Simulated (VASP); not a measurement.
A convergence study with VASP on Er (space group no. 194 when undisturbed): a few settings are varied, all else stays as given below, so the limit is that of these other settings. One atom is moved off its site, so that forces are finite.

```yaml
crystal:
  lattice:
    - [1.77110, -3.06764, 0.00000]
    - [1.77110, 3.06764, 0.00000]
    - [0.00000, 0.00000, 5.56205]
  atoms:
    - { symbol: Er, position: [0.33333, 0.66667, 0.25899], spin: 3.0 }
    - { symbol: Er, position: [0.66667, 0.33333, 0.75000], spin: 3.0 }
```

Method: PBEsol GGA, VASP's PBE PAW potentials (set 64) (plane waves; VASP 6.6.1). The last row used: 300 eV cut-off, 11×11×6 Γ-centred mesh shifted by (0.5, 0.5, 0.5), Fermi-Dirac smearing of 0.10 eV, potentials Er, with the 4f electrons in the valence. The moment is the total spin moment of the two-atom cell, in ferromagnetic order. A plain GGA without a Hubbard U describes the localized, open 4f shell poorly, so the rows show convergence with the mesh, not the real metal's moment.

```json
[
 {"setting": "2×2×1 mesh", "E (eV/atom)": "-5.2052", "pressure (GPa)": "2.66", "largest force (eV/Å)": "0.176", "moment (μB)": "4.004", "irreducible k-points": "2"},
 {"setting": "3×3×2 mesh", "E (eV/atom)": "?", "pressure (GPa)": "?", "largest force (eV/Å)": "?", "moment (μB)": "?", "irreducible k-points": "6"},
 {"setting": "4×4×2 mesh", "E (eV/atom)": "-5.2008", "pressure (GPa)": "-0.18", "largest force (eV/Å)": "0.178", "moment (μB)": "4.421", "irreducible k-points": "10"},
 {"setting": "4×4×3 mesh", "E (eV/atom)": "-5.2338", "pressure (GPa)": "-1.11", "largest force (eV/Å)": "0.189", "moment (μB)": "4.867", "irreducible k-points": "16"},
 {"setting": "5×5×3 mesh", "E (eV/atom)": "-5.2341", "pressure (GPa)": "-1.08", "largest force (eV/Å)": "0.191", "moment (μB)": "4.777", "irreducible k-points": "24"},
 {"setting": "6×6×3 mesh", "E (eV/atom)": "?", "pressure (GPa)": "?", "largest force (eV/Å)": "0.189", "moment (μB)": "?", "irreducible k-points": "33"},
 {"setting": "6×6×4 mesh", "E (eV/atom)": "-5.2399", "pressure (GPa)": "-1.15", "largest force (eV/Å)": "0.189", "moment (μB)": "4.642", "irreducible k-points": "42"},
 {"setting": "7×7×4 mesh", "E (eV/atom)": "-5.2387", "pressure (GPa)": "-1.15", "largest force (eV/Å)": "0.188", "moment (μB)": "4.659", "irreducible k-points": "56"},
 {"setting": "8×8×4 mesh", "E (eV/atom)": "-5.2394", "pressure (GPa)": "-1.13", "largest force (eV/Å)": "0.188", "moment (μB)": "4.659", "irreducible k-points": "72"},
 {"setting": "8×8×5 mesh", "E (eV/atom)": "-5.2384", "pressure (GPa)": "-1.12", "largest force (eV/Å)": "0.187", "moment (μB)": "4.624", "irreducible k-points": "92"},
 {"setting": "9×9×5 mesh", "E (eV/atom)": "-5.2386", "pressure (GPa)": "-1.11", "largest force (eV/Å)": "0.187", "moment (μB)": "4.624", "irreducible k-points": "115"},
 {"setting": "11×11×6 mesh", "E (eV/atom)": "-5.2380", "pressure (GPa)": "-1.15", "largest force (eV/Å)": "0.185", "moment (μB)": "4.640", "irreducible k-points": "198"}
]
```

### Question
Complete the blanks.

### Answer

- 6×6×3 mesh, E (eV/atom): -5.2331
- 6×6×3 mesh, pressure (GPa): -0.96
- 6×6×3 mesh, moment (μB): 4.748
- 3×3×2 mesh, E (eV/atom): -5.2251
- 3×3×2 mesh, pressure (GPa): -1.99
- 3×3×2 mesh, largest force (eV/Å): 0.175
- 3×3×2 mesh, moment (μB): 4.407

Left out are rungs that failed or repeat a setting and relaxations that didn't move; long series are thinned to 24 rows.

The structure is a typed Er crystal (space group no. 194). The cell was not relaxed at this level, it is distorted from the ideal structure. The spin order is the one that the start imposed; others were not tried in this run.
